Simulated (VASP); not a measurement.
A 63-atom supercell of SiC (zinc blende) holds Cr on the Si site with a neighbouring C vacancy in charge state +1. It is relaxed twice with PBE, with the total moment held at 1 and at 3 μB, and the energies are then computed with HSE06 at those fixed positions. These are HSE06 screened hybrid, VASP's PBE PAW potentials (set 64) (plane waves; VASP) values and carry that method's errors. Numerical set-up: PREC = Normal, LREAL = Auto, ISYM = 0, NELECT = 259.0, EDIFF = 1E-5, 400 eV cut-off, 1×1×1 Γ-centred mesh, Gaussian smearing of 0.050 eV, potentials Si C Cr_pv.

The cell is charged, with a uniform compensating background. The supercell is sampled at Γ alone, which is coarse: total energies, pressure and levels can be off, energies of defects by several tenths of an eV.

### Question
Which spin state lies lower, and by how much?

### Answer
The state with 3 μB lies lower, by 0.88 eV.

The cell is a supercell with a defect, built from SiC (zinc blende). The cell's shape comes from a PBE relaxation.
